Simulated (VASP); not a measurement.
Input for VASP

INCAR:
```
SYSTEM = Te
PREC = Accurate
ENCUT = 400
EDIFF = 1E-6
NELM = 100
ALGO = Normal
LREAL = .FALSE.
LASPH = .TRUE.
ISMEAR = 0
SIGMA = 0.05
GGA = PE
LMAXMIX = 4
LWAVE = .FALSE.
LCHARG = .FALSE.
ISIF = 2
IBRION = 0
NSW = 3
TEBEG = 300
```

File KPOINTS:
```
Automatic mesh
0
Gamma
4 4 3
0 0 0
```

### POSCAR
```
Te
1
    2.2746000000    -3.9397220000     0.0000000000
    2.2746000000     3.9397220000     0.0000000000
    0.0000000000     0.0000000000     6.0486000000
Te
3
Direct
  0.0000000000   0.2630000000   0.6666670000
  0.7370000000   0.7370000000   0.0000000000
  0.2630000000   0.0000000000   0.3333330000
```

POTCAR, in this order: Te (PBE.64 set). Program: vasp_std.

The resulting files:

### standard output
```
 POSCAR found type information on POSCAR Te
 POSCAR found :  1 types and       3 ions
 Reading from existing POTCAR

 -----------------------------------------------------------------------------
|                                                                             |
|     EEEEEEE  RRRRRR   RRRRRR   OOOOOOO  RRRRRR      ###     ###     ###     |
|     E        R     R  R     R  O     O  R     R     ###     ###     ###     |
|     E        R     R  R     R  O     O  R     R     ###     ###     ###     |
|     EEEEE    RRRRRR   RRRRRR   O     O  RRRRRR       #       #       #      |
|     E        R   R    R   R    O     O  R   R                               |
|     E        R    R   R    R   O     O  R    R      ###     ###     ###     |
|     EEEEEEE  R     R  R     R  OOOOOOO  R     R     ###     ###     ###     |
|                                                                             |
|     Fatal error! IBRION=0, but no entry for POTIM on file INCAR. MUST       |
|     be specified!                                                           |
|                                                                             |
|       ---->  I REFUSE TO CONTINUE WITH THIS SICK JOB ... BYE!!! <----       |
|                                                                             |
 -----------------------------------------------------------------------------
```

### Question
From input and log, find the fault in this run and mend it.

### Answer
The cause: molecular dynamics (IBRION = 0) was asked for without POTIM. VASP stops with an error: Fatal error! IBRION=0, but no entry for POTIM on file INCAR. MUST be specified! ----> I REFUSE TO CONTINUE WITH THIS SICK JOB ... BYE!!! <---- To mend it, set POTIM to the time step in fs (1 to 2 fs suits most solids). The plain static run on this cell (PBE GGA, plane waves, VASP's PBE PAW potentials (set 64)) converges, and its OSZICAR ends with
```
   1 F= -.93954114E+01 E0= -.93954114E+01  d E =-.875739E-11
```

The compound is Te in the trig structure. The cell was not relaxed at this level.
